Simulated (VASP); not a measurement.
Calculation: LDA (Ceperley-Alder, Perdew-Zunger) with spin-orbit coupling, VASP's LDA PAW potentials (set 64) (plane waves; VASP).

A VASP calculation is set up with these files.

**KPOINTS**
```
K-points
0
gamma
  6 6 6
```

INCAR:
```
SYSTEM = BiSb
PREC = Accurate; ENCUT = 300; LREAL = .FALSE.
LASPH = .TRUE.
EDIFF = 1E-6; NELM = 100; ALGO = Normal
LMAXMIX = 4
ISMEAR = 0; SIGMA = 0.272
GGA_COMPAT = .FALSE.
MAGMOM = 6*0.0; LSORBIT = .TRUE.; LNONCOLLINEAR = .TRUE.
ISIF = 2
LWAVE = .FALSE.; LCHARG = .FALSE.; LORBIT = 11
```

### POSCAR
```
BiSb
1
    2.2262950000     1.2853520000     3.9751500000
   -2.2262950000     1.2853520000     3.9751500000
    0.0000000000    -2.5707040000     3.9751500000
Sb Bi
1 1
Direct
  0.7503360000   0.7998820000   0.7750690000
  0.2496510000   0.2001050000   0.2249180000
```

POTCAR, in this order: Sb Bi_d (LDA.64 set). Program: vasp_ncl.

Output of the run:

File OUTCAR:
```
 ion  position               nearest neighbor table
   1  0.750  0.800  0.775-   2 2.76   2 2.93   2 3.09   2 3.52   2 3.65   2 3.79
   2  0.250  0.200  0.225-   1 2.76   1 2.93   1 3.09   1 3.52   1 3.65   1 3.79
  LATTYP: Found a trigonal (rhomboedric) cell.
 ALAT       =     4.7339557152
 COS(alpha) =     0.5576693478
 Subroutine PRICEL returns:
 Original cell was already a primitive cell.
 Subroutine GETGRP returns: Found  1 space group operations
The static configuration has the point symmetry C_1 .
The dynamic configuration has the point symmetry C_1 .
The overall configuration has the point symmetry C_1 .
 Subroutine INISYM returns: Found  1 space group operations
 Subroutine IBZKPT returns following result:
 Found    216 irreducible k-points:

 Following reciprocal coordinates:
            Coordinates               Weight
  0.000000  0.000000  0.000000      1.000000
  0.166667 -0.000000  0.000000      1.000000
 -0.166667  0.000000 -0.000000      1.000000
 -0.000000  0.166667  0.000000      1.000000
  0.000000 -0.166667 -0.000000      1.000000
  0.000000  0.000000  0.166667      1.000000
 -0.000000 -0.000000 -0.166667      1.000000
...
```

OSZICAR:
```
       N       E                     dE             d eps       ncg     rms          rms(c)
DAV:   1     0.156636960340E+03    0.15664E+03   -0.72087E+03 12624   0.973E+02
DAV:   2     0.368748516252E+01   -0.15295E+03   -0.15031E+03 13540   0.313E+02
DAV:   3    -0.967225416990E+01   -0.13360E+02   -0.13216E+02 14780   0.115E+02
DAV:   4    -0.100754295782E+02   -0.40318E+00   -0.40262E+00 15072   0.229E+01
DAV:   5    -0.100868699945E+02   -0.11440E-01   -0.11440E-01 15576   0.334E+00    0.268E+00
DAV:   6    -0.100575004497E+02    0.29370E-01   -0.26698E-02 15144   0.114E+00    0.158E+00
DAV:   7    -0.100475492857E+02    0.99512E-02   -0.12334E-02 14616   0.671E-01    0.101E+00
DAV:   8    -0.100458821479E+02    0.16671E-02   -0.24261E-03 16720   0.353E-01    0.159E-01
DAV:   9    -0.100458527281E+02    0.29420E-04   -0.28214E-04 13468   0.140E-01    0.338E-02
DAV:  10    -0.100458454856E+02    0.72425E-05   -0.49275E-05 15132   0.558E-02    0.906E-03
DAV:  11    -0.100458463656E+02   -0.88008E-06   -0.42580E-06 11712   0.195E-02
   1 F= -.10045846E+02 E0= -.10041445E+02  d E =-.880301E-02  mag=    -0.0000    -0.0000    -0.0000
```

**OUTCAR**
```
------------------------ aborting loop because EDIFF is reached ----------------------------------------
  FORCE on cell =-STRESS in cart. coord.  units (eV):
  Direction    XX          YY          ZZ          XY          YZ          ZX
  --------------------------------------------------------------------------------------
  Total        0.5285391      0.2016091      0.0431629      1.0698840     -0.2601332     -1.5370197
  in kB       12.4073253      4.7327227      1.0132380     25.1152629     -6.1065619    -36.0811568
  external PRESSURE =       6.0510953 kB  Pullay stress =       0.0000000 kB
  volume of cell :       68.25
      direct lattice vectors                 reciprocal lattice vectors
     2.226295000  1.285352000  3.975150000     0.224588386  0.129666167  0.083854278
    -2.226295000  1.285352000  3.975150000    -0.224588386  0.129666167  0.083854278
     0.000000000 -2.570704000  3.975150000     0.000000000 -0.259332333  0.083854278
 POSITION                                       TOTAL-FORCE (eV/Angst)
 -----------------------------------------------------------------------------------
     -0.11030      0.00010      9.24336         0.983698      0.202239     -1.109837
      0.11030     -0.00010      2.68193        -0.983698     -0.202239      1.109837
 -----------------------------------------------------------------------------------
    total drift:                                0.000458      0.000602     -0.000929
  FREE ENERGIE OF THE ION-ELECTRON SYSTEM (eV)
  ---------------------------------------------------
  free  energy   TOTEN  =       -10.0458463656 eV

  energy  without entropy=      -10.0370433597  energy(sigma->0) =      -10.04144486

 total charge

# of ion       s       p       d       tot
------------------------------------------
    1        1.217   1.204   0.028   2.449
    2        1.534   1.386   9.916  12.837
--------------------------------------------------
tot          2.751   2.590   9.944  15.285

 magnetization (x)

# of ion       s       p       d       tot
------------------------------------------
    1        0.000   0.000   0.000   0.000
    2        0.000   0.000   0.000   0.000
--------------------------------------------------
tot          0.000   0.000   0.000   0.000

 magnetization (y)

# of ion       s       p       d       tot
------------------------------------------
    1        0.000  -0.000   0.000  -0.000
    2       -0.000   0.000  -0.000  -0.000
--------------------------------------------------
tot         -0.000  -0.000  -0.000  -0.000

 magnetization (z)

# of ion       s       p       d       tot
------------------------------------------
    1        0.000  -0.000   0.000  -0.000
    2       -0.000  -0.000  -0.000  -0.000
--------------------------------------------------
tot         -0.000  -0.000  -0.000  -0.000

 Ion:    1  E_soc:     -0.1737191

 Ion:    2  E_soc:     -1.6159727
```
(Selected blocks of OUTCAR.)

At this cut-off the stress carries a Pulay error, which pulls relaxed volumes low.

The structure comes from a computed database's BiSb entry, with the atoms displaced from their sites on purpose, hence the large forces and the missing symmetry; how the entry stands against other phases isn't given here. The cell was not relaxed at this level. The run is one of a series of settings (GGA_COMPAT = .FALSE., LNONCOLLINEAR = .TRUE., LSORBIT = .TRUE., MAGMOM = 0.0 0.0 0.0 0.0 0.0 0.0, program vasp_ncl against the base run), some of them coarse on purpose.
